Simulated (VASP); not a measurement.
These are PBE GGA, VASP's PBE PAW potentials (set 64) (plane waves; VASP) values and carry that method's errors.

Input for VASP

File POSCAR:
```
Rh
1.0
  0.0000000000   1.9147567060   1.9147567060
  1.9147567060   0.0000000000   1.9147567060
  1.9147567060   1.9147567060   0.0000000000
Rh
1
Direct
  0.0000000000   0.0000000000   0.0000000000
```

**KPOINTS**
```
k-points along high-symmetry lines
15
Line-mode
Reciprocal
  0.000000   0.000000   0.000000 ! GAMMA
  0.500000   0.000000   0.500000 ! X

  0.500000   0.000000   0.500000 ! X
  0.625000   0.250000   0.625000 ! U

  0.375000   0.375000   0.750000 ! K
  0.000000   0.000000   0.000000 ! GAMMA

  0.000000   0.000000   0.000000 ! GAMMA
  0.500000   0.500000   0.500000 ! L

  0.500000   0.500000   0.500000 ! L
  0.500000   0.250000   0.750000 ! W

  0.500000   0.250000   0.750000 ! W
  0.500000   0.000000   0.500000 ! X
```

**INCAR**
```
SYSTEM = Rh
PREC = Accurate
ENCUT = 520
EDIFF = 1E-7
NELM = 100
ALGO = Normal
LREAL = .FALSE.
LASPH = .TRUE.
ISMEAR = 0
SIGMA = 0.05
GGA = PE
LMAXMIX = 4
LWAVE = .FALSE.
LCHARG = .FALSE.
LORBIT = 11
ICHARG = 11
```

POTCAR, in this order: Rh_pv (PBE.64 set). Program: vasp_std. Read from the step before: CHGCAR.

The run wrote:

**OSZICAR**
```
       N       E                     dE             d eps       ncg     rms          rms(c)
DAV:   1     0.118086813728E+03    0.11809E+03   -0.95692E+03  1989   0.146E+03
DAV:   2    -0.590505782615E+01   -0.12399E+03   -0.11892E+03  2037   0.389E+02
DAV:   3    -0.737872006506E+01   -0.14737E+01   -0.14557E+01  2265   0.480E+01
DAV:   4    -0.738746863750E+01   -0.87486E-02   -0.87454E-02  2238   0.381E+00
DAV:   5    -0.738762061572E+01   -0.15198E-03   -0.15197E-03  2275   0.448E-01
DAV:   6    -0.738762469400E+01   -0.40783E-05   -0.40785E-05  2390   0.645E-02
DAV:   7    -0.738762480650E+01   -0.11250E-06   -0.11202E-06  2115   0.859E-03
DAV:   8    -0.738762480926E+01   -0.27562E-08   -0.31108E-08  1498   0.134E-03
   1 F= -.73876248E+01 E0= -.73857371E+01  d E =-.377533E-02
```

File OUTCAR:
```
 val. band max:       11.8541773827   @ k =   0.3929   0.0000   0.3929

 cond. band min:      11.8710024184   @ k =   0.5000   0.3571   0.6429



 k-point     1 :       0.0000    0.0000    0.0000
  band No.  band energies     occupation
      1     -34.8316      2.00000
      2     -34.8316      2.00000
      3     -34.8316      2.00000
      4       3.7178      2.00000
      5       8.5373      2.00000
      6       8.5373      2.00000
      7       8.5373      2.00000
      8      10.5537      2.00000
      9      10.5537      2.00000
     10      27.5318      0.00000
     11      32.0962      0.00000

 k-point     2 :       0.0357    0.0000    0.0357
  band No.  band energies     occupation
      1     -34.8402      2.00000
      2     -34.8348      2.00000
      3     -34.8348      2.00000
      4       3.7855      2.00000
      5       8.4927      2.00000
      6       8.5714      2.00000
      7       8.5714      2.00000
      8      10.5063      2.00000
      9      10.5703      2.00000
     10      27.6295      0.00000
     11      32.1017      0.00000

 k-point     3 :       0.0714    0.0000    0.0714
  band No.  band energies     occupation
      1     -34.8655      2.00000
      2     -34.8441      2.00000
      3     -34.8441      2.00000
      4       3.9856      2.00000
      5       8.3632      2.00000
      6       8.6731      2.00000
      7       8.6731      2.00000
      8      10.3699      2.00000
      9      10.6198      2.00000
     10      27.9160      0.00000
     11      32.0649      0.00000

 k-point     4 :       0.1071    0.0000    0.1071
  band No.  band energies     occupation
      1     -34.9058      2.00000
      2     -34.8592      2.00000
      3     -34.8592      2.00000
      4       4.3075      2.00000
      5       8.1608      2.00000
      6       8.8411      2.00000
      7       8.8411      2.00000
      8      10.1619      2.00000
      9      10.7001      2.00000
     10      28.3724      0.00000
...
```

The density is held fixed in this step and the k-points lie only along lines, so its total energy and stress have no physical meaning. Rh is a metal: the "val. band max" and "cond. band min" lines only mark levels next to the Fermi level on this path, not the edges of a gap.

The compound is Rh in the fcc structure. It was relaxed first.
